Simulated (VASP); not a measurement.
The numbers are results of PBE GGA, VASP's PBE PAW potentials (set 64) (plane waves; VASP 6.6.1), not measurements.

The input files of a VASP run:

INCAR:
```
! general
SYSTEM =Al3Sc
PREC   =Accurate
ENCUT  =300   ! plane-wave cut-off (eV)
LREAL  =F   ! projection in real space or not
LASPH  =T   ! aspherical one-centre terms

! electronic loop
EDIFF  =1E-6
NELM   =100
ALGO   =Normal   ! blocked Davidson
LMAXMIX=4

! smearing
ISMEAR =0   ! Gaussian
SIGMA  =0.1   ! width (eV)

! functional
GGA    =PE   ! PBE

! ions
ISIF   =2   ! forces and stress, cell fixed

! output
LWAVE  =F
LCHARG =F
```

File POSCAR:
```
Al3Sc
1
    4.1000000000     0.0000000000     0.0000000000
    0.0000000000     4.1000000000     0.0000000000
    0.0000000000     0.0000000000     4.1000000000
Sc Al
1 3
Direct
  0.0072530000  -0.0061470000  -0.0066380000
  0.0038780000   0.4862700000   0.5089330000
  0.4898000000   0.0146970000   0.4855380000
  0.4990690000   0.5051800000   0.0121670000
```

**KPOINTS**
```
Automatic
0
G
8 8 8
```

POTCAR, in this order: Sc_sv Al (PBE.64 set). Program: vasp_std.

Output

### OSZICAR
```
       N       E                     dE             d eps       ncg     rms          rms(c)
DAV:   1     0.728782949814E+02    0.72878E+02   -0.63660E+03  7808   0.845E+02
DAV:   2    -0.151638385353E+02   -0.88042E+02   -0.86452E+02  7558   0.302E+02
DAV:   3    -0.201361745424E+02   -0.49723E+01   -0.47296E+01 10834   0.529E+01
DAV:   4    -0.202351103573E+02   -0.98936E-01   -0.98361E-01  9980   0.870E+00
DAV:   5    -0.202377032034E+02   -0.25928E-02   -0.25914E-02 10890   0.138E+00    0.872E+00
DAV:   6    -0.192973652953E+02    0.94034E+00   -0.48506E+00 12302   0.249E+01    0.311E+00
DAV:   7    -0.192462515737E+02    0.51114E-01   -0.94778E-02  9330   0.267E+00    0.180E+00
DAV:   8    -0.192218646185E+02    0.24387E-01   -0.40169E-02 10928   0.164E+00    0.224E-01
DAV:   9    -0.192215723508E+02    0.29227E-03   -0.30184E-03  9388   0.471E-01    0.916E-02
DAV:  10    -0.192215304846E+02    0.41866E-04   -0.16235E-04 10420   0.115E-01    0.664E-02
DAV:  11    -0.192215257988E+02    0.46859E-05   -0.37950E-05 10744   0.614E-02    0.237E-02
DAV:  12    -0.192215221955E+02    0.36032E-05   -0.16505E-05 11880   0.503E-02    0.428E-03
DAV:  13    -0.192215220783E+02    0.11727E-06   -0.72481E-07  6274   0.892E-03
   1 F= -.19221522E+02 E0= -.19217423E+02  d E =-.819833E-02
```

**OUTCAR**
```
------------------------ aborting loop because EDIFF is reached ----------------------------------------
  FORCE on cell =-STRESS in cart. coord.  units (eV):
  Direction    XX          YY          ZZ          XY          YZ          ZX
  --------------------------------------------------------------------------------------
  Total        0.2412458      0.3299538      0.2375651     -0.1111846     -0.1083905      0.0186772
  in kB        5.6081391      7.6702975      5.5225758     -2.5846607     -2.5197081      0.4341807
  external PRESSURE =       6.2670041 kB  Pullay stress =       0.0000000 kB
  volume of cell :       68.92
      direct lattice vectors                 reciprocal lattice vectors
     4.100000000  0.000000000  0.000000000     0.243902439  0.000000000  0.000000000
     0.000000000  4.100000000  0.000000000     0.000000000  0.243902439  0.000000000
     0.000000000  0.000000000  4.100000000     0.000000000  0.000000000  0.243902439
 POSITION                                       TOTAL-FORCE (eV/Angst)
 -----------------------------------------------------------------------------------
      0.02974      4.07480      4.07278        -0.460557      0.145604      0.207777
      0.01590      1.99371      2.08663        -0.138039      0.362173     -0.258676
      2.00818      0.06026      1.99071         0.423559     -0.377242      0.352289
      2.04618      2.07124      0.04988         0.175037     -0.130535     -0.301390
 -----------------------------------------------------------------------------------
    total drift:                                0.000135     -0.000243     -0.000197
  FREE ENERGIE OF THE ION-ELECTRON SYSTEM (eV)
  ---------------------------------------------------
  free  energy   TOTEN  =       -19.2215220783 eV

  energy  without entropy=      -19.2133237500  energy(sigma->0) =      -19.21742291
```
(Selected blocks of OUTCAR.)

At this cut-off the stress carries a Pulay error, which pulls relaxed volumes low.

The structure is a typed Al3Sc crystal. The cell was not relaxed at this level, atoms are displaced from their ideal sites.
